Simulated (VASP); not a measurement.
Computed with PBEsol GGA, VASP's PBE PAW potentials (set 64) (plane waves; VASP).

A VASP calculation is set up with these files.

POSCAR:
```
EuS
1.0
  0.0000000000   2.9850000000   2.9850000000
  2.9850000000   0.0000000000   2.9850000000
  2.9850000000   2.9850000000   0.0000000000
Eu S
1 1
Cart
 -0.0730847400  -0.0022208400  -0.0066446100
  3.0580847400   2.9872208400   2.9916446100
```

### KPOINTS
```
Automatic mesh
0
Gamma
4 4 4
0 0 0
```

INCAR:
```
ALGO = Normal
EDIFF = 1E-6
ENCUT = 300
GGA = PS
ISIF = 2
ISMEAR = -1
ISPIN = 2
LASPH = .TRUE.
LCHARG = .FALSE.
LMAXMIX = 6
LORBIT = 11
LREAL = .FALSE.
LWAVE = .FALSE.
MAGMOM = 7.0 0.0
NELM = 100
PREC = Accurate
SIGMA = 0.02
SYSTEM = EuS
```

POTCAR, in this order: Eu S (PBE.64 set). Program: vasp_std.

Output

OUTCAR:
```
 ion  position               nearest neighbor table
   1  0.011  0.987  0.988-   2 2.84   2 2.98   2 2.98   2 2.99   2 3.00   2 3.13
   2  0.489  0.513  0.512-   1 2.84   1 2.98   1 2.98   1 2.99   1 3.00   1 3.13
  LATTYP: Found a face centered cubic cell.
 ALAT       =     5.9700000000
 Subroutine PRICEL returns:
 Original cell was already a primitive cell.
 Subroutine GETGRP returns: Found  1 space group operations
The static configuration has the point symmetry C_1 .
The dynamic configuration has the point symmetry C_1 .
The overall configuration has the point symmetry C_1 .
 Subroutine INISYM returns: Found  1 space group operations
 Subroutine IBZKPT returns following result:
 Found     36 irreducible k-points:

 Following reciprocal coordinates:
            Coordinates               Weight
  0.000000  0.000000  0.000000      1.000000
  0.250000  0.000000  0.000000      2.000000
  0.000000  0.250000  0.000000      2.000000
  0.000000  0.000000  0.250000      2.000000
  0.250000  0.250000  0.250000      2.000000
  0.500000  0.000000  0.000000      1.000000
  0.000000  0.500000  0.000000      1.000000
  0.000000  0.000000  0.500000      1.000000
  0.500000  0.500000  0.500000      1.000000
  0.250000  0.250000  0.000000      2.000000
  0.000000  0.250000  0.250000      2.000000
  0.250000  0.000000  0.250000      2.000000
  0.500000  0.250000  0.000000      2.000000
  0.000000  0.500000  0.250000      2.000000
  0.250000  0.000000  0.500000      2.000000
  0.250000  0.250000 -0.250000      2.000000
  0.500000  0.250000  0.500000      2.000000
  0.250000  0.500000  0.000000      2.000000
  0.250000 -0.250000 -0.250000      2.000000
  0.500000  0.500000  0.250000      2.000000
  0.000000  0.250000  0.500000      2.000000
 -0.250000  0.250000 -0.250000      2.000000
  0.250000  0.500000  0.500000      2.000000
...
```

### OSZICAR
```
       N       E                     dE             d eps       ncg     rms          rms(c)
DAV:   1     0.127267792846E+03    0.12727E+03   -0.67470E+03  2974   0.167E+03
DAV:   2     0.182240462327E+01   -0.12545E+03   -0.11231E+03  3241   0.214E+02
DAV:   3    -0.158747010702E+02   -0.17697E+02   -0.17480E+02  3152   0.897E+01
DAV:   4    -0.180198731292E+02   -0.21452E+01   -0.21367E+01  4802   0.268E+01
DAV:   5    -0.181068386595E+02   -0.86966E-01   -0.86924E-01  4509   0.582E+00    0.308E+01
DAV:   6    -0.211083924632E+02   -0.30016E+01   -0.24065E+00  3302   0.140E+01    0.184E+01
DAV:   7    -0.204726757686E+02    0.63572E+00   -0.26732E+00  3954   0.164E+01    0.103E+01
DAV:   8    -0.204287367167E+02    0.43939E-01   -0.25271E+00  3534   0.135E+01    0.843E+00
DAV:   9    -0.203714981123E+02    0.57239E-01   -0.32094E-01  4218   0.583E+00    0.219E+00
DAV:  10    -0.203686727116E+02    0.28254E-02   -0.26523E-02  4765   0.115E+00    0.102E+00
DAV:  11    -0.203686350039E+02    0.37708E-04   -0.42888E-03  4674   0.386E-01    0.630E-01
DAV:  12    -0.203684219794E+02    0.21302E-03   -0.24004E-03  4217   0.453E-01    0.385E-01
DAV:  13    -0.203684502586E+02   -0.28279E-04   -0.13750E-04  5080   0.872E-02    0.154E-01
DAV:  14    -0.203684578129E+02   -0.75543E-05   -0.45984E-05  3935   0.509E-02    0.685E-02
DAV:  15    -0.203684583041E+02   -0.49123E-06   -0.11462E-05  4673   0.326E-02    0.262E-02
DAV:  16    -0.203684584327E+02   -0.12860E-06   -0.45165E-06  4039   0.148E-02
   1 F= -.20368458E+02 E0= -.20367218E+02  d E =-.248113E-02  mag=     6.9071
```

### OUTCAR
```
------------------------ aborting loop because EDIFF is reached ----------------------------------------
  FORCE on cell =-STRESS in cart. coord.  units (eV):
  Direction    XX          YY          ZZ          XY          YZ          ZX
  --------------------------------------------------------------------------------------
  Total       -2.2174662     -2.6189053     -2.6160080     -0.0016266     -0.0000787     -0.0048460
  in kB      -66.7889445    -78.8800844    -78.7928216     -0.0489928     -0.0023718     -0.1459581
  external PRESSURE =     -74.8206168 kB  Pullay stress =       0.0000000 kB
  volume of cell :       53.19
      direct lattice vectors                 reciprocal lattice vectors
     0.000000000  2.985000000  2.985000000    -0.167504188  0.167504188  0.167504188
     2.985000000  0.000000000  2.985000000     0.167504188 -0.167504188  0.167504188
     2.985000000  2.985000000  0.000000000     0.167504188  0.167504188 -0.167504188
  FREE ENERGIE OF THE ION-ELECTRON SYSTEM (eV)
  ---------------------------------------------------
  free  energy   TOTEN  =       -20.3684584327 eV

  energy  without entropy=      -20.3659773034  energy(sigma->0) =      -20.36721787

 total charge

# of ion       s       p       d       f       tot
--------------------------------------------------
    1        2.024   5.707   0.325   6.632  14.689
    2        1.311   2.405   0.000   0.000   3.716
--------------------------------------------------
tot          3.334   8.112   0.325   6.632  18.405

 magnetization (x)

# of ion       s       p       d       f       tot
--------------------------------------------------
    1       -0.012  -0.093   0.078   6.600   6.573
    2       -0.007  -0.063   0.000   0.000  -0.070
--------------------------------------------------
tot         -0.019  -0.156   0.078   6.600   6.503
```
(Selected blocks of OUTCAR.)

At this cut-off the stress carries a Pulay error, which pulls relaxed volumes low. The moments were started parallel, and other spin orders were not tried in this run.

The structure is a typed EuS crystal. The cell was not relaxed at this level, atoms are displaced from their ideal sites. The k-mesh is coarse (spacing up to 0.46 per Å, 2π included), so the numbers may not be converged in it.
